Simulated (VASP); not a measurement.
These are PBE GGA, VASP's PBE PAW potentials (set 64) (plane waves; VASP) values and carry that method's errors.

The input files of a VASP run:

File POSCAR:
```
TiN
1
    0.0000000000     2.1243941029     2.1243941029
    2.1243941029     0.0000000000     2.1243941029
    2.1243941029     2.1243941029     0.0000000000
Ti N
1 1
Direct
  0.0000000000   0.0000000000   0.0000000000
  0.5000000000   0.5000000000   0.5000000000
```

### INCAR
```
SYSTEM=TiN
PREC=Accurate; ENCUT=620; LREAL=F
LASPH=T
EDIFF=1E-6; NELM=100; ALGO=Normal
LMAXMIX=4
ISMEAR=1; SIGMA=0.1
GGA=PE
IBRION=2; NSW=40; ISIF=3
EDIFFG=-0.02; PSTRESS=50
LWAVE=F; LCHARG=F
```

File KPOINTS:
```
Automatic mesh
0
Gamma
15 15 15
0 0 0
```

POTCAR, in this order: Ti_sv N (PBE.64 set). Program: vasp_std.

Output of the run:

### OSZICAR
```
       N       E                     dE             d eps       ncg     rms          rms(c)
DAV:   1     0.157403221322E+03    0.15740E+03   -0.99347E+03  2880   0.191E+03
DAV:   2    -0.977861048971E+01   -0.16718E+03   -0.16083E+03  3008   0.451E+02
DAV:   3    -0.240812652791E+02   -0.14303E+02   -0.13717E+02  3616   0.128E+02
DAV:   4    -0.248000356602E+02   -0.71877E+00   -0.70997E+00  3984   0.269E+01
DAV:   5    -0.248192127803E+02   -0.19177E-01   -0.19174E-01  3724   0.401E+00    0.183E+01
DAV:   6    -0.199521596724E+02    0.48671E+01   -0.31893E+01  3584   0.722E+01    0.655E+00
DAV:   7    -0.196739327776E+02    0.27823E+00   -0.35366E+00  3492   0.245E+01    0.490E+00
DAV:   8    -0.197014546329E+02   -0.27522E-01   -0.88507E-01  3180   0.137E+01    0.273E+00
DAV:   9    -0.196471677994E+02    0.54287E-01   -0.13559E-01  3216   0.580E+00    0.126E+00
DAV:  10    -0.196407085276E+02    0.64593E-02   -0.80562E-02  3132   0.430E+00    0.504E-01
DAV:  11    -0.196393927900E+02    0.13157E-02   -0.62248E-03  3364   0.118E+00    0.153E-01
DAV:  12    -0.196392438411E+02    0.14895E-03   -0.88834E-04  3900   0.462E-01    0.348E-02
DAV:  13    -0.196392476258E+02   -0.37848E-05   -0.61056E-05  3612   0.102E-01    0.156E-02
DAV:  14    -0.196392472531E+02    0.37273E-06   -0.94330E-06  3056   0.412E-02
   1 F= -.19040843E+02 E0= -.19040954E+02  d E =-.190408E+02
       N       E                     dE             d eps       ncg     rms          rms(c)
DAV:   1    -0.199181266659E+02   -0.27888E+00   -0.82360E+00  2900   0.463E+01    0.548E+00
DAV:   2    -0.196291532729E+02    0.28897E+00   -0.10020E+00  3012   0.171E+01    0.152E+00
DAV:   3    -0.195955343500E+02    0.33619E-01   -0.19502E-01  3484   0.418E+00    0.442E-01
DAV:   4    -0.195979214293E+02   -0.23871E-02   -0.51904E-02  3104   0.270E+00    0.368E-01
DAV:   5    -0.196022460944E+02   -0.43247E-02   -0.83325E-03  4408   0.942E-01    0.210E-01
DAV:   6    -0.196033161718E+02   -0.10701E-02   -0.10299E-03  3080   0.322E-01    0.233E-01
DAV:   7    -0.196055779838E+02   -0.22618E-02   -0.38032E-03  3960   0.593E-01    0.406E-02
DAV:   8    -0.196056050559E+02   -0.27072E-04   -0.77991E-04  3828   0.216E-01    0.410E-02
DAV:   9    -0.196056195946E+02   -0.14539E-04   -0.21330E-05  3644   0.502E-02    0.324E-02
DAV:  10    -0.196056342812E+02   -0.14687E-04   -0.76233E-05  3024   0.912E-02    0.126E-02
DAV:  11    -0.196056374901E+02   -0.32089E-05   -0.94600E-06  2952   0.356E-02    0.302E-03
DAV:  12    -0.196056374404E+02    0.49699E-07   -0.18399E-07  1452   0.519E-03
   2 F= -.19033390E+02 E0= -.19033476E+02  d E =0.745330E-02
       N       E                     dE             d eps       ncg     rms          rms(c)
DAV:   1    -0.197504934718E+02   -0.14486E+00   -0.30444E+00  2888   0.291E+01    0.338E+00
DAV:   2    -0.196434805295E+02    0.10701E+00   -0.45579E-01  3056   0.110E+01    0.929E-01
DAV:   3    -0.196302292903E+02    0.13251E-01   -0.82569E-02  3524   0.278E+00    0.322E-01
DAV:   4    -0.196310866701E+02   -0.85738E-03   -0.23095E-02  3024   0.176E+00    0.218E-01
DAV:   5    -0.196328827572E+02   -0.17961E-02   -0.33575E-03  4468   0.579E-01    0.143E-01
DAV:   6    -0.196331168549E+02   -0.23410E-03   -0.14936E-04  3192   0.108E-01    0.133E-01
DAV:   7    -0.196341799527E+02   -0.10631E-02   -0.17519E-03  3628   0.356E-01    0.342E-02
DAV:   8    -0.196341979579E+02   -0.18005E-04   -0.39181E-04  3660   0.165E-01    0.197E-02
DAV:   9    -0.196342132621E+02   -0.15304E-04   -0.31983E-05  3772   0.402E-02    0.124E-02
DAV:  10    -0.196342146893E+02   -0.14272E-05   -0.75261E-06  3472   0.205E-02    0.841E-03
DAV:  11    -0.196342143334E+02    0.35589E-06   -0.67358E-07  1452   0.106E-02
   3 F= -.19046305E+02 E0= -.19046406E+02  d E =-.546173E-02
```

OUTCAR:
```
------------------------ aborting loop because EDIFF is reached ----------------------------------------
  FORCE on cell =-STRESS in cart. coord.  units (eV):
  Direction    XX          YY          ZZ          XY          YZ          ZX
  --------------------------------------------------------------------------------------
  Total        0.5889958      0.5889958      0.5889958      0.0000000     -0.0000000      0.0000000
  in kB       50.0923796     50.0923796     50.0923796      0.0000000     -0.0000000      0.0000000
  external PRESSURE =       0.0923796 kB  Pullay stress =      50.0000000 kB
  volume of cell :       18.84
      direct lattice vectors                 reciprocal lattice vectors
    -0.000000000  2.111901778  2.111901778    -0.236753435  0.236753435  0.236753435
     2.111901778  0.000000000  2.111901778     0.236753435 -0.236753435  0.236753435
     2.111901778  2.111901778 -0.000000000     0.236753435  0.236753435 -0.236753435
 POSITION                                       TOTAL-FORCE (eV/Angst)
 -----------------------------------------------------------------------------------
     -0.00000      0.00000      0.00000        -0.000000      0.000000      0.000000
      2.11190      2.11190      2.11190         0.000000      0.000000     -0.000000
 -----------------------------------------------------------------------------------
    total drift:                                0.000000     -0.000000     -0.000000
  FREE ENERGIE OF THE ION-ELECTRON SYSTEM (eV)
  ---------------------------------------------------
  free  energy   TOTEN  =       -19.6342143334 eV

  energy  without entropy=      -19.6345179653  energy(sigma->0) =      -19.63431554
  enthalpy is  TOTEN    =       -19.0463047158 eV   P V=        0.5879096176

 reached required accuracy - stopping structural energy minimisation
```
(Selected blocks of OUTCAR.)

**CONTCAR**
```
TiN
   1.00000000000000
    -0.0000000000000000    2.1119017776257936    2.1119017776257936
     2.1119017776257936    0.0000000000000000    2.1119017776257936
     2.1119017776257936    2.1119017776257936   -0.0000000000000000
  Ti              N
     1     1
Direct
     0.0000000000000000    0.0000000000000000    0.0000000000000000
     0.5000000000000000    0.5000000000000000    0.5000000000000000
```

The compound is TiN in the rock salt structure. This run relaxes it under an external pressure of 5 GPa. Symmetry was kept, so distortions that lower it aren't found. The electron count is odd and the run is not spin-polarised, which forces a metal.
